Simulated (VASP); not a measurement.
OSZICAR of a VASP run on CuI (relaxed from the zinc blende structure, space group F-43m):

File OSZICAR:
```
       N       E                     dE             d eps       ncg     rms          rms(c)
DAV:   1     0.992491462225E+02    0.99249E+02   -0.67093E+03   520   0.116E+03
DAV:   2     0.984692050934E+00   -0.98264E+02   -0.91796E+02   520   0.241E+02
DAV:   3    -0.612282960551E+01   -0.71075E+01   -0.69811E+01   705   0.769E+01
DAV:   4    -0.638463392388E+01   -0.26180E+00   -0.26164E+00   643   0.133E+01
DAV:   5    -0.639294624994E+01   -0.83123E-02   -0.83122E-02   720   0.241E+00    0.501E+00
DAV:   6    -0.631995638282E+01    0.72990E-01   -0.40405E+00   557   0.534E+01    0.329E+00
DAV:   7    -0.615768814120E+01    0.16227E+00   -0.85568E-01   560   0.324E+01    0.141E+00
DAV:   8    -0.616083183587E+01   -0.31437E-02   -0.68944E-02   720   0.490E+00    0.556E-01
DAV:   9    -0.615726774306E+01    0.35641E-02   -0.15629E-02   663   0.359E+00    0.221E-01
DAV:  10    -0.615732581597E+01   -0.58073E-04   -0.56722E-04   600   0.187E-01    0.174E-01
DAV:  11    -0.615725843338E+01    0.67383E-04   -0.64689E-04   719   0.785E-01    0.339E-02
DAV:  12    -0.615726951322E+01   -0.11080E-04   -0.83750E-05   565   0.577E-02    0.418E-02
DAV:  13    -0.615727074233E+01   -0.12291E-05   -0.23447E-06   551   0.156E-02    0.156E-02
DAV:  14    -0.615726993212E+01    0.81021E-06   -0.28016E-06   561   0.467E-02
   1 F= -.61572699E+01 E0= -.61572699E+01  d E =-.615727E+01
       N       E                     dE             d eps       ncg     rms          rms(c)
DAV:   1    -0.146716498748E+02   -0.85144E+01   -0.96088E+01   525   0.219E+02    0.326E+01
DAV:   2    -0.204848378921E+02   -0.58132E+01   -0.22118E+02   520   0.433E+02    0.183E+01
DAV:   3    -0.770034869707E+01    0.12784E+02   -0.42015E+01   615   0.185E+02    0.744E+00
DAV:   4    -0.625716256426E+01    0.14432E+01   -0.96305E+00   655   0.117E+02    0.342E+00
DAV:   5    -0.644327726630E+01   -0.18611E+00   -0.25537E+00   702   0.381E+01    0.335E+00
DAV:   6    -0.634454549582E+01    0.98732E-01   -0.28485E-01   600   0.168E+01    0.180E+00
DAV:   7    -0.634861149960E+01   -0.40660E-02   -0.37642E-01   665   0.183E+01    0.146E+00
DAV:   8    -0.632986251400E+01    0.18749E-01   -0.10619E-01   616   0.941E+00    0.279E-01
DAV:   9    -0.633008900211E+01   -0.22649E-03   -0.24201E-03   560   0.385E-01    0.255E-01
DAV:  10    -0.633011124246E+01   -0.22240E-04   -0.93431E-05   808   0.137E-01    0.191E-01
DAV:  11    -0.633008111816E+01    0.30124E-04   -0.87807E-05   715   0.987E-02    0.812E-02
DAV:  12    -0.633007660459E+01    0.45136E-05   -0.12621E-05   797   0.782E-02    0.674E-02
DAV:  13    -0.633007754755E+01   -0.94296E-06   -0.84621E-07   360   0.100E-02
   2 F= -.63300775E+01 E0= -.63300775E+01  d E =-.172808E+00
       N       E                     dE             d eps       ncg     rms          rms(c)
DAV:   1    -0.652512085185E+01   -0.19504E+00   -0.29749E+00   520   0.433E+01    0.360E+00
DAV:   2    -0.643718822869E+01    0.87933E-01   -0.23935E+00   520   0.469E+01    0.174E+00
DAV:   3    -0.633491650612E+01    0.10227E+00   -0.48225E-01   520   0.265E+01    0.517E-01
DAV:   4    -0.633158889206E+01    0.33276E-02   -0.37052E-02   762   0.226E+00    0.342E-01
DAV:   5    -0.633028310674E+01    0.13058E-02   -0.40278E-03   684   0.201E+00    0.234E-01
DAV:   6    -0.633016413551E+01    0.11897E-03   -0.44097E-04   774   0.194E-01    0.138E-01
DAV:   7    -0.633002944315E+01    0.13469E-03   -0.27486E-04   786   0.599E-01    0.152E-02
DAV:   8    -0.633003458989E+01   -0.51467E-05   -0.56178E-05   535   0.652E-02    0.235E-02
DAV:   9    -0.633003361900E+01    0.97089E-06   -0.53416E-06   731   0.599E-02
   3 F= -.63300336E+01 E0= -.63300336E+01  d E =-.172764E+00
       N       E                     dE             d eps       ncg     rms          rms(c)
DAV:   1    -0.634613160954E+01   -0.16097E-01   -0.24699E-01   520   0.128E+01    0.950E-01
DAV:   2    -0.633705256845E+01    0.90790E-02   -0.14822E-01   530   0.130E+01    0.396E-01
DAV:   3    -0.633170768319E+01    0.53449E-02   -0.30097E-02   525   0.595E+00    0.171E-01
DAV:   4    -0.633120191203E+01    0.50577E-03   -0.16711E-03   658   0.454E-01    0.584E-02
DAV:   5    -0.633117812219E+01    0.23790E-04   -0.50075E-05   761   0.170E-01    0.507E-02
DAV:   6    -0.633116286483E+01    0.15257E-04   -0.15218E-05   805   0.677E-02    0.136E-02
DAV:   7    -0.633116173088E+01    0.11339E-05   -0.35212E-06   498   0.616E-02    0.449E-03
DAV:   8    -0.633116193666E+01   -0.20578E-06   -0.12758E-06   347   0.826E-03
   4 F= -.63311619E+01 E0= -.63311619E+01  d E =-.173892E+00
       N       E                     dE             d eps       ncg     rms          rms(c)
DAV:   1    -0.636756459519E+01   -0.36403E-01   -0.60373E-01   520   0.200E+01    0.147E+00
DAV:   2    -0.634481920576E+01    0.22745E-01   -0.35239E-01   530   0.201E+01    0.599E-01
DAV:   3    -0.633248430062E+01    0.12335E-01   -0.71111E-02   525   0.900E+00    0.271E-01
DAV:   4    -0.633121206656E+01    0.12722E-02   -0.41134E-03   690   0.809E-01    0.905E-02
DAV:   5    -0.633116190544E+01    0.50161E-04   -0.10295E-04   756   0.209E-01    0.785E-02
DAV:   6    -0.633112204324E+01    0.39862E-04   -0.36962E-05   805   0.129E-01    0.140E-02
DAV:   7    -0.633112159975E+01    0.44349E-06   -0.86683E-06   785   0.663E-02
   5 F= -.63311216E+01 E0= -.63311216E+01  d E =-.173852E+00
       N       E                     dE             d eps       ncg     rms          rms(c)
DAV:   1    -0.634047759114E+01   -0.93555E-02   -0.14499E-01   520   0.966E+00    0.752E-01
DAV:   2    -0.633546763284E+01    0.50100E-02   -0.97309E-02   520   0.100E+01    0.333E-01
DAV:   3    -0.633170995968E+01    0.37577E-02   -0.19913E-02   520   0.500E+00    0.125E-01
DAV:   4    -0.633144658235E+01    0.26338E-03   -0.10609E-03   520   0.216E-01    0.527E-02
DAV:   5    -0.633142341890E+01    0.23163E-04   -0.70787E-05   647   0.259E-01    0.421E-02
DAV:   6    -0.633141662645E+01    0.67925E-05   -0.12679E-05   790   0.378E-02    0.206E-02
DAV:   7    -0.633141358252E+01    0.30439E-05   -0.51136E-06   568   0.821E-02    0.261E-03
DAV:   8    -0.633141364407E+01   -0.61547E-07   -0.13336E-06   363   0.872E-03
   6 F= -.63314136E+01 E0= -.63314136E+01  d E =-.174144E+00
```

### Question
Which electronic solver shows in the log?

### Answer
It is blocked Davidson (ALGO = Normal, or the opening steps of other solvers). The INCAR had ALGO = Normal.

### Question
Can the final energy be trusted as converged?

### Answer
The run converged. It stopped with EDIFF = 1E-6, NELM = 100, NSW = 60 and EDIFFG = -0.01 after 6 ionic steps (PBEsol GGA, plane waves, VASP's PBE PAW potentials (set 64)). Energy and stress use the plane-wave basis of the starting cell.

The structure was generated: CuI was put into the zinc blende type (F-43m), the type of its known room-temperature phase (γ-CuI). This run relaxes it. Symmetry was kept, so distortions that lower it aren't found.
